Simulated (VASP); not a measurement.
These are PBEsol GGA, VASP's PBE PAW potentials (set 64) (plane waves; VASP) values and carry that method's errors.

VASP input:

INCAR:
```
# general
SYSTEM   =  Li2S
PREC     =  Accurate
ENCUT    =  620
LREAL    =  .False.
LASPH    =  .True.

# electronic loop
EDIFF    =  1E-6
NELM     =  100   # most electronic steps
ALGO     =  Normal   # blocked Davidson

# smearing
ISMEAR   =  0   # Gaussian
SIGMA    =  0.05

# functional
GGA      =  PS   # PBEsol

# ions
IBRION   =  2   # conjugate gradients
NSW      =  40
ISIF     =  3
EDIFFG   =  -0.02   # ionic stop
PSTRESS  =  450

# output
LWAVE    =  .False.
LCHARG   =  .False.
```

**POSCAR**
```
Li2S
1.0
  0.0000000000   2.4363213945   2.4363213945
  2.4363213945   0.0000000000   2.4363213945
  2.4363213945   2.4363213945   0.0000000000
Li S
2 1
direct
  0.2500000000   0.2500000000   0.2500000000
  0.7500000000   0.7500000000   0.7500000000
  0.0000000000   0.0000000000   0.0000000000
```

**KPOINTS**
```
Automatic mesh
0
gamma
8 8 8
```

POTCAR, in this order: Li_sv S (PBE.64 set). Program: vasp_std.

Q: What does the run give for the energy per atom (σ→0, without the pressure–volume term) and band gap (on the k-mesh)?

A: 
- energy per atom (σ→0) = -3.588 eV/atom
- band gap (on the k-mesh) = 2.48 eV

**OSZICAR**
```
...
DAV:   6    -0.107764120203E+02    0.27892E+00   -0.51389E-01   620   0.374E+00    0.386E+00
DAV:   7    -0.107565108982E+02    0.19901E-01   -0.24515E-01   770   0.296E+00    0.231E+00
DAV:   8    -0.107647608069E+02   -0.82499E-02   -0.42840E-02   632   0.195E+00    0.847E-01
DAV:   9    -0.107641841334E+02    0.57667E-03   -0.25236E-03   706   0.419E-01    0.147E-01
DAV:  10    -0.107643753334E+02   -0.19120E-03   -0.61630E-04   620   0.315E-01    0.351E-02
DAV:  11    -0.107643788457E+02   -0.35124E-05   -0.36793E-05   826   0.743E-02    0.194E-02
DAV:  12    -0.107643783725E+02    0.47324E-06   -0.41747E-06   732   0.215E-02
   1 F= -.26410190E+01 E0= -.26410190E+01  d E =-.264102E+01
```

The compound is Li2S held in the antifluorite structure, its phase at ambient pressure; at 45 GPa real Li2S takes denser structures. It was relaxed first under an external pressure of 45 GPa. F and E0 in the last line of OSZICAR include the pressure–volume term.
